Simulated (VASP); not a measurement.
VASP runs on Eu (bcc) share one base input (PBE GGA, plane waves, VASP's PBE PAW potentials (set 64)) and change the settings named in each case.

INCAR:
```
! general
SYSTEM   =  Eu
PREC     =  Accurate
ENCUT    =  400   ! plane-wave cut-off (eV)
LREAL    =  .FALSE.   ! projection in real space or not
LASPH    =  .TRUE.

! electronic loop
EDIFF    =  1E-6   ! SCF stop (eV)
NELM     =  100   ! most electronic steps
ALGO     =  Normal
LMAXMIX  =  6   ! l cut-off of mixed one-centre charges

! smearing
ISMEAR   =  1   ! Methfessel-Paxton
SIGMA    =  0.1   ! width (eV)

! functional
GGA      =  PE

! ions
ISIF     =  2

! output
LWAVE    =  .FALSE.
LCHARG   =  .FALSE.
```

### POSCAR
```
Eu
1
   -2.3038480000     2.3327270000     2.2377590000
    2.3038480000    -2.3327270000     2.2377590000
    2.3038480000     2.3327270000    -2.2377590000
Eu
1
Direct
  0.0000000000   0.0000000000   0.0000000000
```

### KPOINTS
```
Automatic mesh
0
Gamma
10 10 10
0 0 0
```

POTCAR, in this order: Eu_2 (PBE.64 set). Program: vasp_std.

```
change                                   E(σ→0) (eV/atom)  −TS (eV)
---------------------------------------  ----------------  --------
base run                                          -1.8472   -0.0003
ISMEAR = 0, NELECT = 7.5, SIGMA = 0.05            -2.5827   -0.0007
ISMEAR = 0, NELECT = 7.9, SIGMA = 0.05            -1.9927   -0.0020
ISMEAR = 0, NELECT = 7.98, SIGMA = 0.05           -1.8763   -0.0016
ISMEAR = 0, NELECT = 8.02, SIGMA = 0.05           -1.8180   -0.0011
ISMEAR = 0, NELECT = 8.1, SIGMA = 0.05                ___   -0.0012
ISMEAR = 0, NELECT = 8.5, SIGMA = 0.05                ___   -0.0032
```

Q: Some entries are withheld; supply them.

A: 
- ISMEAR = 0, NELECT = 8.5, SIGMA = 0.05, E(σ→0) (eV/atom): -1.0290
- ISMEAR = 0, NELECT = 8.1, SIGMA = 0.05, E(σ→0) (eV/atom): -1.6950

Charged cells carry a uniform compensating background. Their energies depend on the arbitrary zero of the average potential, so the change with NELECT is no ionisation energy or electron affinity and doesn't show which charge is more stable. The 4f electrons are frozen in the core of the lanthanide potential, so 4f levels and their magnetism are missing.

Left out are runs that ran out of time, are held back, or changed the cell or the kind of run, fixed moments of cells without a moment, rows past the twelfth, gaps on odd meshes, pressures of charged cells and columns that move by less than the noise.

The compound is Eu in the bcc structure. The cell was not relaxed at this level, it is distorted from the ideal structure.
